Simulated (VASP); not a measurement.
Level of theory: PW91 GGA, VASP's PBE PAW potentials (set 64) (plane waves; VASP).

A VASP calculation is set up with these files.

### INCAR
```
SYSTEM = CoGa
PREC = Accurate
ENCUT = 520
EDIFF = 1E-7
NELM = 100
ALGO = Normal
LREAL = .FALSE.
LASPH = .TRUE.
ISMEAR = 0
SIGMA = 0.05
GGA = 91
LMAXMIX = 4
LWAVE = .FALSE.
LCHARG = .FALSE.
LORBIT = 11
ICHARG = 11
```

File POSCAR:
```
CoGa
1
    2.8838934720    -0.0000000000    -0.0000000000
    0.0000000000     2.8838934720    -0.0000000000
   -0.0000000000    -0.0000000000     2.8838934720
Ga Co
1 1
Direct
  0.5000000000   0.5000000000   0.5000000000
  0.0000000000   0.0000000000   0.0000000000
```

File KPOINTS:
```
k-points along high-symmetry lines
15
Line-mode
Reciprocal
  0.000000   0.000000   0.000000 ! GAMMA
  0.000000   0.500000   0.000000 ! X

  0.000000   0.500000   0.000000 ! X
  0.500000   0.500000   0.000000 ! M

  0.500000   0.500000   0.000000 ! M
  0.000000   0.000000   0.000000 ! GAMMA

  0.000000   0.000000   0.000000 ! GAMMA
  0.500000   0.500000   0.500000 ! R

  0.500000   0.500000   0.500000 ! R
  0.000000   0.500000   0.000000 ! X

  0.500000   0.500000   0.500000 ! R
  0.500000   0.500000   0.000000 ! M
```

POTCAR, in this order: Ga_d Co (PBE.64 set). Program: vasp_std. Read from the step before: CHGCAR.

The run wrote:

OSZICAR:
```
       N       E                     dE             d eps       ncg     rms          rms(c)
DAV:   1     0.100303248302E+03    0.10030E+03   -0.11065E+04  2828   0.265E+03
DAV:   2    -0.446789573415E+01   -0.10477E+03   -0.10192E+03  2749   0.353E+02
DAV:   3    -0.932828644334E+01   -0.48604E+01   -0.48420E+01  3344   0.813E+01
DAV:   4    -0.939859410672E+01   -0.70308E-01   -0.70289E-01  3610   0.889E+00
DAV:   5    -0.940015308065E+01   -0.15590E-02   -0.15590E-02  3462   0.113E+00
DAV:   6    -0.940025627166E+01   -0.10319E-03   -0.10319E-03  3969   0.203E-01
DAV:   7    -0.940025711087E+01   -0.83921E-06   -0.83896E-06  3469   0.204E-02
DAV:   8    -0.940025712753E+01   -0.16666E-07   -0.16089E-07  2984   0.256E-03
   1 F= -.94002571E+01 E0= -.93987085E+01  d E =-.309719E-02
```

### OUTCAR
```
 val. band max:        9.7112429521   @ k =   0.2500   0.5000   0.0000

 cond. band min:       9.7325568478   @ k =   0.2143   0.5000   0.0000



 k-point     1 :       0.0000    0.0000    0.0000
  band No.  band energies     occupation
      1      -5.5583      2.00000
      2      -5.5583      2.00000
      3      -5.2195      2.00000
      4      -5.2195      2.00000
      5      -5.2195      2.00000
      6      -2.3442      2.00000
      7       7.1457      2.00000
      8       7.1457      2.00000
      9       8.9235      2.00000
     10       8.9235      2.00000
     11       8.9235      2.00000
     12      14.8405      0.00000
     13      14.8405      0.00000
     14      14.8405      0.00000
     15      20.7384      0.00000

 k-point     2 :       0.0000    0.0357    0.0000
  band No.  band energies     occupation
      1      -5.5576      2.00000
      2      -5.5549      2.00000
      3      -5.2207      2.00000
      4      -5.2207      2.00000
      5      -5.2192      2.00000
      6      -2.3203      2.00000
      7       7.1421      2.00000
      8       7.1484      2.00000
      9       8.9070      2.00000
     10       8.9070      2.00000
     11       8.9236      2.00000
     12      14.6334      0.00000
     13      14.8835      0.00000
     14      14.8835      0.00000
     15      20.7433      0.00000

 k-point     3 :       0.0000    0.0714    0.0000
  band No.  band energies     occupation
      1      -5.5557      2.00000
      2      -5.5449      2.00000
      3      -5.2243      2.00000
      4      -5.2243      2.00000
      5      -5.2184      2.00000
      6      -2.2483      2.00000
      7       7.1293      2.00000
      8       7.1564      2.00000
      9       8.8591      2.00000
     10       8.8591      2.00000
     11       8.9239      2.00000
     12      14.0974      0.00000
     13      15.0104      0.00000
     14      15.0104      0.00000
     15      20.7567      0.00000

...
```

The density is held fixed in this step, so its total energy and stress have no physical meaning. The bands are those of a metal: the "val. band max" and "cond. band min" are only the sampled levels next to the Fermi level, not the edges of a gap.

The compound is CoGa in the CsCl type structure. It was relaxed first. The run is not spin-polarised, so no magnetic state was tried.
